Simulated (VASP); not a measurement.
Write the native input for VASP 6.6.1 that does the following.

```yaml
Task: relaxation of cell and atoms
Functional: r2SCAN
Potentials_or_basis: VASP PAW PBE potentials, release 64 (Na_pv, Cr_pv)
Cutoff: 600 eV
k_mesh: 8 × 8 × 8
Occupations: methfessel-paxton, width 0.1 eV
Spin: collinear spin, ferromagnetic start
Starting_moments: "[0.0, 3.0] μB"
Further_INCAR_settings: ALGO = Normal; EDIFF = 1e-07; IBRION = 2; EDIFFG = -0.01; NSW = 60; ISIF = 3
```

The structure of NaCr lies in POSCAR:

```
NaCr
1.0
    3.2638326300      0.0000000000      0.0000000000
    0.0000000000      3.2638326300      0.0000000000
    0.0000000000      0.0000000000      3.2638326300
Na Cr
1 1
Direct
    0.5000000000      0.5000000000      0.5000000000
    0.0000000000      0.0000000000      0.0000000000
```

The cell was built by a generator and needn't be a form met in nature.

One way to write it, as run:

INCAR

```
SYSTEM = NaCr
ALGO = Normal ; EDIFF = 1E-7
EDIFFG = -0.01 ; ENCUT = 600
IBRION = 2 ; ISIF = 3
ISMEAR = 1 ; ISPIN = 2
LASPH = .TRUE. ; LCHARG = .FALSE.
LMAXMIX = 4 ; LMIXTAU = .TRUE.
LORBIT = 11 ; LREAL = .FALSE.
LWAVE = .FALSE. ; MAGMOM = 0 3
METAGGA = R2SCAN ; NELM = 100
NSW = 60 ; PREC = Accurate
SIGMA = 0.1
```

KPOINTS

```
k-points
0
G
  8 8 8
  0 0 0
```

Potentials or basis: VASP PAW PBE potentials, release 64 (Na_pv, Cr_pv).

Launch:

```bash
$ cat potpaw_PBE.64/Na_pv/POTCAR potpaw_PBE.64/Cr_pv/POTCAR > POTCAR
$ mpirun -np 1 vasp_std > vasp.out
```

It gave:

* Relaxed volume: 25.37 Å³/atom
* Relaxed cell: a = 3.702 Å, b = 3.702 Å, c = 3.702 Å, α = 90.00°, β = 90.00°, γ = 90.00°
* Space group after relaxing (to 0.05 Å): Pm-3m (No. 221)
* Energy gained by relaxing: 296.0 meV/atom
* Ionic steps: 5
* Pressure after relaxing: 0.0 GPa
* Band gap on the k mesh: none (metal or under the smearing width)
* Net moment: 5.11 μB per cell
* Site moments: Na +0.01; Cr +4.27 μB
* Valence electrons inside the program's atomic spheres: Na 6.08; Cr 10.58

Caveat: the volume moved by over 15 % at a fixed basis, so the end points are rough; the PAW data sets were made with another functional, which shifts forces and pressure a little.

It took 16 min on 1 thread of Intel(R) Xeon(R) Platinum 8259CL CPU @ 2.50GHz (Skylake/Cascade Lake) (shared host), peak memory 0.21 GiB.
